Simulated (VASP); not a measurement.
## FeCl₂ (space group R-3m): computed properties

Method: LDA (Ceperley-Alder, Perdew-Zunger), VASP's LDA PAW potentials (set 64) (plane waves; VASP).

| Quantity | Result |
|---|---|
| space group | R-3m (166) |
| cell | a = 3.364 Å, b = 3.364 Å, c = 17.318 Å, α = 90.00°, β = 90.00°, γ = 120.00° |
| volume per atom | 18.86 Å³/atom |
| band gap (over mesh and band path) | none (metal, semimetal or under 0.01 eV) |
| cell moment | 4.00 μB per primitive cell (one FeCl₂) |
| density | 3.72 g/cm³ |

```
FeCl2
1.0
    1.68207     0.97114     5.77261
   -1.68207     0.97114     5.77261
    0.00000    -1.94229     5.77261
Fe Cl
1 2
Direct
  0.00000   0.00000   0.00000
  0.74719   0.74719   0.74719
  0.25281   0.25281   0.25281
```

The run has a spin-polarised start. With one Fe per primitive cell, the order is ferromagnetic. Other spin orders were not tried in this run.

The structure comes from a computed database's FeCl2 entry (R-3m); how it stands against other phases isn't given here. It was relaxed first, which changed the volume by -14 %. Symmetry was kept, so distortions that lower it aren't found.
